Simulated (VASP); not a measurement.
# MnPbO3 (Pm-3m) in VASP: single point with PBEsol+U

Aim: the single point of MnPbO3 with PBEsol+U.

All numbers are computed with VASP 6.6.1; they aren't measurements. Logs are shortened: lines on timing, memory, paths and dates and some standing lists are left out, and cuts for length are marked.

## (1) The cell of the first run

Symmetry: Pm-3m, No. 221, cubic system. Conventional cell: a = 3.826 Å, b = 3.826 Å, c = 3.826 Å, α = 90.00°, β = 90.00°, γ = 90.00°. Within 2.5 Å of Mn (site symmetry m-3m) lie 6 O at 1.91 Å. Within 2.5 Å of O (site symmetry 4/mmm) lie 2 Mn at 1.91 Å. Within 3.6 Å of Pb (site symmetry m-3m) lie 12 O at 2.71 Å and 8 Mn at 3.31 Å.

## (2) Single point, PBEsol+U, collinear spin, ferromagnetic start

The input, INCAR:

```
ALGO = Normal
EDIFF = 1E-6
ENCUT = 520
GGA = PS
ISIF = 2
ISMEAR = -1
ISPIN = 2
LASPH = T
LCHARG = F
LDAU = T
LDAUJ = 0 0 0
LDAUL = 2 -1 -1
LDAUPRINT = 1
LDAUTYPE = 2
LDAUU = 3.18 0 0
LMAXMIX = 4
LORBIT = 11
LREAL = F
LWAVE = F
MAGMOM = 3 0 0 0 0
NBANDS = 34
NELM = 150
PREC = Accurate
SIGMA = 0.0121
```

The input, KPOINTS:

```
k-points
0
Gamma
  6 6 6
```

The input, POSCAR:

```
MnPbO3
1.0
    3.8259889400      0.0000000000      0.0000000000
    0.0000000000      3.8259889400      0.0000000000
    0.0000000000      0.0000000000      3.8259889400
Mn O Pb
1 3 1
Direct
    0.0000000000      0.0000000000      0.0000000000
    0.5000000000      0.0000000000      0.0000000000
    0.0000000000      0.5000000000      0.0000000000
    0.0000000000      0.0000000000      0.5000000000
    0.5000000000      0.5000000000      0.5000000000
```

Potentials or basis: VASP PAW PBE potentials, release 64 (Mn_pv, O, Pb_d).

On the command line:

```console
> cat potpaw_PBE.64/Mn_pv/POTCAR potpaw_PBE.64/O/POTCAR potpaw_PBE.64/Pb_d/POTCAR > POTCAR
> mpirun -np 1 vasp_std > vasp.out
```

OUTCAR:

```text
EDIFF = 1E-6
   ENCUT = 520
   GGA = PS
   ISIF = 2
   ISMEAR = -1
   ISPIN = 2
   LASPH = T
   LORBIT = 11
   LREAL = F
   NELM = 150
   PREC = Accurate

 ion  position               nearest neighbor table
   1  0.000  0.000  0.000-   2 1.91   3 1.91   4 1.91   4 1.91   3 1.91   2 1.91   5 3.31   5 3.31
                             5 3.31   5 3.31   5 3.31   5 3.31   5 3.31   5 3.31
   2  0.500  0.000  0.000-   1 1.91   1 1.91   5 2.71   5 2.71   5 2.71   5 2.71
   3  0.000  0.500  0.000-   1 1.91   1 1.91   5 2.71   5 2.71   5 2.71   5 2.71
   4  0.000  0.000  0.500-   1 1.91   1 1.91   5 2.71   5 2.71   5 2.71   5 2.71
   5  0.500  0.500  0.500-   2 2.71   3 2.71   4 2.71   2 2.71   3 2.71   2 2.71   4 2.71   2 2.71
                             3 2.71   4 2.71   3 2.71   4 2.71   1 3.31   1 3.31   1 3.31   1 3.31

  LATTYP: Found a simple cubic cell.
 ALAT       =     3.8259889400

  Lattice vectors:

 A1 = (   3.8259889400,   0.0000000000,   0.0000000000)
 A2 = (   0.0000000000,   3.8259889400,   0.0000000000)
 A3 = (   0.0000000000,   0.0000000000,   3.8259889400)

Analysis of symmetry for initial positions (statically):
=====================================================================
 Subroutine PRICEL returns:
 Original cell was already a primitive cell.

 Routine SETGRP: Setting up the symmetry group for a
 simple cubic supercell.

 Subroutine GETGRP returns: Found 48 space group operations
 (whereof 48 operations were pure point group operations)
 out of a pool of 48 trial point group operations.

The static configuration has the point symmetry O_h .

Analysis of symmetry for dynamics (positions and initial velocities):
=====================================================================
 Subroutine PRICEL returns:
 Original cell was already a primitive cell.

 Routine SETGRP: Setting up the symmetry group for a
 simple cubic supercell.

 Subroutine GETGRP returns: Found 48 space group operations
 (whereof 48 operations were pure point group operations)
 out of a pool of 48 trial point group operations.

The dynamic configuration has the point symmetry O_h .

Analysis of structural, dynamic, and magnetic symmetry:
=====================================================================
 Subroutine PRICEL returns:
 Original cell was already a primitive cell.

 Routine SETGRP: Setting up the symmetry group for a
 simple cubic supercell.

 Subroutine GETGRP returns: Found 48 space group operations
 (whereof 48 operations were pure point group operations)
 out of a pool of 48 trial point group operations.

The overall configuration has the point symmetry O_h .

 Subroutine INISYM returns: Found 48 space group operations
 (whereof 48 operations are pure point group operations),
 and found     1 'primitive' translations

----------------------------------------------------------------------------------------

                                     Primitive cell

  volume of cell :      56.0056

  direct lattice vectors                    reciprocal lattice vectors
     3.825988940  0.000000000  0.000000000     0.261370332  0.000000000  0.000000000
     0.000000000  3.825988940  0.000000000     0.000000000  0.261370332  0.000000000
     0.000000000  0.000000000  3.825988940     0.000000000  0.000000000  0.261370332

  length of vectors
     3.825988940  3.825988940  3.825988940     0.261370332  0.261370332  0.261370332

  position of ions in fractional coordinates (direct lattice)
     0.000000000  0.000000000  0.000000000
     0.500000000  0.000000000  0.000000000
     0.000000000  0.500000000  0.000000000
     0.000000000  0.000000000  0.500000000
     0.500000000  0.500000000  0.500000000

  ion indices of the primitive-cell ions
   primitive index   ion index
                 1           1
                 2           2
                 3           3
                 4           4
                 5           5

----------------------------------------------------------------------------------------

 KPOINTS: k-points

Automatic generation of k-mesh.
 Grid dimensions read from file:
 generate k-points for:    6    6    6

 Generating k-lattice:

  Cartesian coordinates                     Fractional coordinates (reciprocal lattice)
     0.043561722  0.000000000  0.000000000     0.166666667  0.000000000  0.000000000
     0.000000000  0.043561722  0.000000000     0.000000000  0.166666667  0.000000000
     0.000000000  0.000000000  0.043561722     0.000000000  0.000000000  0.166666667
[... 42 lines left out ...]
 SYSTEM =  unknown system
   PREC   = accura    normal or accurate (medium, high low for compatibility)
   ISTART =      0    job   : 0-new  1-cont  2-samecut
   ICHARG =      2    charge: 1-file 2-atom 10-const
   ISPIN  =      2    spin polarized calculation?
   LNONCOLLINEAR =      F non collinear calculations
   LSORBIT =      F    spin-orbit coupling
   LASPH  =      T    aspherical Exc in radial PAW
   ENCUT  =  520.0 eV  38.22 Ry    6.18 a.u.   7.11  7.11  7.11*2*pi/ulx,y,z
   NELM   =    150;   NELMIN=  2; NELMDL= -5     # of ELM steps
   EDIFF  = 0.1E-05   stopping-criterion for ELM
   LREAL  =      F    real-space projection
   EDIFFG = 0.1E-04   stopping-criterion for IOM
   NSW    =      0    number of steps for IOM
   IBRION =     -1    ionic relax: 0-MD 1-quasi-New 2-CG
   NFREE  =      0    steps in history (QN), initial steepest desc. (CG)
   ISIF   =      2    stress and relaxation
   ISYM   =      2    0-nonsym 1-usesym 2-fastsym
   POTIM  = 0.5000    time-step for ionic-motion
   TEBEG  =    0.0;   TEEND  =   0.0 temperature during run
   PSTRESS=    0.0 pullay stress
   NELECT =      45.0000    total number of electrons
   NUPDOWN=      -1.0000    fix difference up-down
   EMIN   =  10.00;   EMAX   =-10.00  energy-range for DOS
   EFERMI =   0.00;   METHOD = LEGACY
   ISMEAR =    -1;   SIGMA  =   0.01  broadening in eV -4-tet -1-fermi 0-gaus
   EFERMI_NEDOS =   21; number of points for ismear=-14 and -15
   IALGO  =     38    algorithm
   IMIX   =      4    mixing-type and parameters
     AMIX     =   0.40;   BMIX     =  1.00
     AMIX_MAG =   1.60;   BMIX_MAG =  1.00
  volume/ion in A,a.u.               =      11.20        75.59
  Fermi-wavevector in a.u.,A,eV,Ry     =   1.521956  2.876079 31.515836  2.316349
  Thomas-Fermi vector in A             =   2.630600
   LORBIT       =     11    0 simple, 1 ext, 2 COOP (PROOUT), +10 PAW based schemes
 LDA+U is selected, type is set to LDAUTYPE =  2
   angular momentum for each species LDAUL =     2   -1   -1
   U (eV)           for each species LDAUU =   3.2  0.0  0.0
   J (eV)           for each species LDAUJ =   0.0  0.0  0.0
   GGA     = PS    functional components
   LHFCALC =     F    Hartree Fock is set to
   AEXX    =    0.0000 exact exchange contribution
   IVDW    =     0    specifies the selected vdW correction
   LEPSILON=     F    determine dielectric tensor
   LRPA    =     F    only Hartree local field effects (RPA)
 spin polarized calculation
  energy-cutoff  :      520.00
  volume of cell :       56.01
 maximum number of plane-waves:      1532
   NGX = 15   NGY = 15   NGZ = 15

atom =   1  type =  1  l = 2

 onsite density matrix

spin component  1

  0.9545 -0.0000  0.0000  0.0000 -0.0000
 -0.0000  0.9545  0.0000  0.0000 -0.0000
  0.0000  0.0000  0.5922 -0.0000  0.0000
  0.0000  0.0000 -0.0000  0.9545  0.0000
 -0.0000 -0.0000  0.0000  0.0000  0.5922

spin component  2

  0.1074 -0.0000 -0.0000  0.0000 -0.0000
 -0.0000  0.1074  0.0000  0.0000  0.0000
 -0.0000  0.0000  0.2734  0.0000 -0.0000
  0.0000  0.0000  0.0000  0.1074 -0.0000
 -0.0000  0.0000 -0.0000 -0.0000  0.2734

 occupancies and eigenvectors

  o =  0.1074  v =  0.0000  0.0000  0.0000  0.0000  0.0000  0.0000  1.0000  0.0000 -0.0051  0.0000      0.0000  0.0000  0.0000  0.0000  0.0000  0.0000  0.0000  0.0000  0.0000  0.0000
  o =  0.1074  v =  0.0000  0.0000  0.0000  0.0000  0.0000  0.0000 -0.0051  0.0000 -1.0000 -0.0000      0.0000  0.0000  0.0000  0.0000  0.0000  0.0000  0.0000  0.0000  0.0000  0.0000
  o =  0.1074  v =  0.0000  0.0000  0.0000  0.0000  0.0000  1.0000  0.0000  0.0000  0.0000  0.0000      0.0000  0.0000  0.0000  0.0000  0.0000  0.0000  0.0000  0.0000  0.0000  0.0000
  o =  0.2734  v =  0.0000  0.0000  0.0000  0.0000  0.0000  0.0000  0.0000 -0.0333  0.0000 -0.9994      0.0000  0.0000  0.0000  0.0000  0.0000  0.0000  0.0000  0.0000  0.0000  0.0000
  o =  0.2734  v =  0.0000  0.0000  0.0000  0.0000  0.0000  0.0000 -0.0000  0.9994  0.0000 -0.0333      0.0000  0.0000  0.0000  0.0000  0.0000  0.0000  0.0000  0.0000  0.0000  0.0000
  o =  0.5922  v =  0.0000 -0.0000 -0.9685  0.0000  0.2491  0.0000  0.0000  0.0000  0.0000  0.0000      0.0000  0.0000  0.0000  0.0000  0.0000  0.0000  0.0000  0.0000  0.0000  0.0000
  o =  0.5922  v =  0.0000 -0.0000  0.2491 -0.0000  0.9685  0.0000  0.0000  0.0000  0.0000  0.0000      0.0000  0.0000  0.0000  0.0000  0.0000  0.0000  0.0000  0.0000  0.0000  0.0000
  o =  0.9545  v =  1.0000  0.0000  0.0000  0.0000  0.0000  0.0000  0.0000  0.0000  0.0000  0.0000      0.0000  0.0000  0.0000  0.0000  0.0000  0.0000  0.0000  0.0000  0.0000  0.0000
  o =  0.9545  v =  0.0000  0.2764 -0.0000 -0.9610 -0.0000  0.0000  0.0000  0.0000  0.0000  0.0000      0.0000  0.0000  0.0000  0.0000  0.0000  0.0000  0.0000  0.0000  0.0000  0.0000
  o =  0.9545  v =  0.0000  0.9610 -0.0000  0.2764  0.0000  0.0000  0.0000  0.0000  0.0000  0.0000      0.0000  0.0000  0.0000  0.0000  0.0000  0.0000  0.0000  0.0000  0.0000  0.0000

 number of electron      44.9999973 magnetization       3.0276973

 Free energy of the ion-electron system (eV)
  ---------------------------------------------------
  ext. energy  EPLUGINS =         0.00000000
  ---------------------------------------------------
  free energy    TOTEN  =       -34.20547371 eV

  energy without entropy =      -34.20379981  energy(sigma->0) =      -34.20463676

 E-fermi :   6.7663     XC(G=0): -12.3313

 val. band max:        6.7470986712   @ k =   0.3333   0.1667   0.1667
 cond. band min:       6.7791097682   @ k =   0.3333   0.1667   0.0000
 fundamental gap:      0.0320110970
 Fermi energy:         6.7663102711

 spin component 1

 k-point     1 :       0.0000    0.0000    0.0000
  band No.  band energies     occupation
      1     -43.5938      1.00000
      2     -43.5938      1.00000
      3     -43.5938      1.00000
      4     -12.0965      1.00000
      5     -10.4106      1.00000
      6     -10.4106      1.00000
[... 729 lines left out ...]
     33      22.2240      0.00000
     34      26.0928      0.00000
 Fermi energy:         6.7663102711

 spin component 2

 k-point     1 :       0.0000    0.0000    0.0000
  band No.  band energies     occupation
      1     -40.0749      1.00000
      2     -40.0749      1.00000
      3     -40.0749      1.00000
      4     -12.1284      1.00000
      5     -10.3932      1.00000
      6     -10.3932      1.00000
[... 729 lines left out ...]
     33      22.4776      0.00000
     34      26.2092      0.00000

------------------------ aborting loop because EDIFF is reached ----------------------------------------

  FORCE on cell =-STRESS in cart. coord.  units (eV):
  Direction    XX          YY          ZZ          XY          YZ          ZX
  --------------------------------------------------------------------------------------
  -------------------------------------------------------------------------------------
  Total        0.8753118      0.8753118      0.8753118      0.0000000      0.0000000     -0.0000000
  in kB       25.0404565     25.0404565     25.0404565      0.0000000      0.0000000     -0.0000000
  external PRESSURE =      25.0404565 kB  Pullay stress =       0.0000000 kB

 VOLUME and BASIS-vectors are now :
 -----------------------------------------------------------------------------
  energy-cutoff  :      520.00
  volume of cell :       56.01
      direct lattice vectors                 reciprocal lattice vectors
     3.825988940  0.000000000  0.000000000     0.261370332  0.000000000  0.000000000
     0.000000000  3.825988940  0.000000000     0.000000000  0.261370332  0.000000000
     0.000000000  0.000000000  3.825988940     0.000000000  0.000000000  0.261370332

 POSITION                                       TOTAL-FORCE (eV/Angst)
 -----------------------------------------------------------------------------------
      0.00000      0.00000      0.00000         0.000000      0.000000      0.000000
      1.91299      0.00000      0.00000         0.000000      0.000000      0.000000
      0.00000      1.91299      0.00000         0.000000      0.000000      0.000000
      0.00000      0.00000      1.91299         0.000000      0.000000      0.000000
      1.91299      1.91299      1.91299         0.000000      0.000000      0.000000
 -----------------------------------------------------------------------------------
    total drift:                                0.000000      0.000000     -0.000000

  FREE ENERGIE OF THE ION-ELECTRON SYSTEM (eV)
  ---------------------------------------------------
  free  energy   TOTEN  =       -34.2054737066 eV

  energy  without entropy=      -34.2037998126  energy(sigma->0) =      -34.20463676

 total charge

# of ion       s       p       d       tot
------------------------------------------
    1        0.334   6.429   4.884  11.647
    2        1.570   3.411   0.000   4.982
    3        1.570   3.411   0.000   4.982
    4        1.570   3.411   0.000   4.982
    5        1.478   0.398   9.875  11.751
--------------------------------------------------
tot          6.523  17.061  14.759  38.342

 magnetization (x)

# of ion       s       p       d       tot
------------------------------------------
    1        0.011   0.014   3.177   3.201
    2        0.002  -0.076   0.000  -0.074
    3        0.002  -0.076   0.000  -0.074
    4        0.002  -0.076   0.000  -0.074
    5       -0.056   0.018   0.000  -0.038
--------------------------------------------------
tot         -0.039  -0.196   3.177   2.942
```

Wall time 2.1 min (1 thread of AMD EPYC 7R43 (Zen 3), shared host); peak memory 0.17 GiB.

What came out:

```
Free energy                                           : -34.2055 eV
Pressure                                              : 2.5 GPa
Band gap on the k mesh                                : zero (filled and empty bands overlap)
Net moment                                            : 3.03 μB per cell
Site moments                                          : Mn +3.20; O -0.07; Pb -0.04 μB
Valence electrons inside the program's atomic spheres : Mn 11.65; O 4.98; Pb 11.75
```

Levels at points of the mesh, in eV from the Fermi level:
Spin up:
```
           k point  band 22  band 23  band 24  band 25  band 26  band 27
(0.00, 0.00, 0.00)    -1.35    -1.35    -1.35    -1.14    -1.14     8.26
(0.50, 0.00, 0.00)    -1.14    -1.09    -1.09     0.18     1.55     3.12
(0.50, 0.50, 0.00)    -0.72    -0.43     0.10     0.32     3.81     5.30
(0.50, 0.50, 0.50)    -0.49    -0.49    -0.49     3.82     3.82     7.26
```
Spin down:
```
           k point  band 18  band 19  band 20  band 21  band 22  band 23  band 24  band 25
(0.00, 0.00, 0.00)    -1.76    -1.51    -1.51    -1.51     1.77     1.77     1.77     2.41
(0.50, 0.00, 0.00)    -1.98    -1.33    -1.33     0.18     1.76     2.41     2.99     3.18
(0.50, 0.50, 0.00)    -2.79    -2.79    -1.17    -0.45     3.19     3.20     3.20     3.75
(0.50, 0.50, 0.50)    -4.81    -0.52    -0.52    -0.52     3.41     3.41     3.41     6.02
```

Eigenvalues of the final occupation matrices:
```csv
site,spin,trace,eigenvalues
site 1 d,1,4.05,0.59 0.59 0.95 0.95 0.95
site 1 d,2,0.87,0.11 0.11 0.11 0.27 0.27
```

Caveat: the PAW data sets were made with another functional, which shifts forces and pressure a little; spin-orbit coupling is left out, which moves the levels of the heavy elements; a cell with one magnetic atom can't hold antiferromagnetic order, which such compounds often take.
